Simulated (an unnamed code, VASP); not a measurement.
# CaTi6: VASP beside the unnamed code

```
Ca Ti
1.0
     0.00000    3.85802    3.85802
     3.85802    0.00000    3.85802
     3.85802    3.85802    0.00000
Ca Ti
1 6
Direct
  0.00000 0.00000 0.00000
  0.50000 0.50000 0.00000
  0.50000 0.00000 0.50000
  0.00000 0.00000 0.50000
  0.00000 0.50000 0.00000
  0.00000 0.50000 0.50000
  0.50000 0.00000 0.00000
```

Change from the starting cell: species swapped into the Zn6Mo type (Fm-3m, No. 225).

Alike in both runs: task relaxation of cell and atoms; functional PBE; k mesh 4 × 4 × 4; occupations gaussian, width 0.1 eV; no spin polarisation.

```csv
,VASP,unnamed code
version,VASP 6.6.1,unnamed code
potentials or method,"VASP PAW PBE potentials, release 64 (Ca_sv, Ti_sv)","scalar-relativistic, plane waves, PAW"
plane-wave cutoff (eV),600,420
valence electrons in the cell,82,82
```

```csv
,VASP,unnamed code,unnamed code less VASP
"gap on the k mesh at the Fermi level, each at its own relaxed structure (eV)",none,none,-
relaxed volume (Å³/atom),20.65,20.72,+0.071
relaxed cell length with the largest relative difference (Å),5.891,5.898,+0.0067
energy change over the relaxation (meV/atom),-258,-263,-5.4
```

A gap of «none» marks a metal or a gap that the smearing closes.

Caveats: the volume moved by over 15 % (VASP).

Time and hardware:

- unnamed code: 23 s of wall time on 1 thread of an Arm Neoverse V2, started by `dft run input.yaml --threads 1 --pin off --max-ram 2048MiB --backend cpu --events-out ev --progress --plain --runs-dir out`.

Each time is that of a single run on a shared host, so it is rough. The unnamed code's time covers its whole relaxation, of 7 steps. The unnamed code was a development build. These times show the scale of the cost.
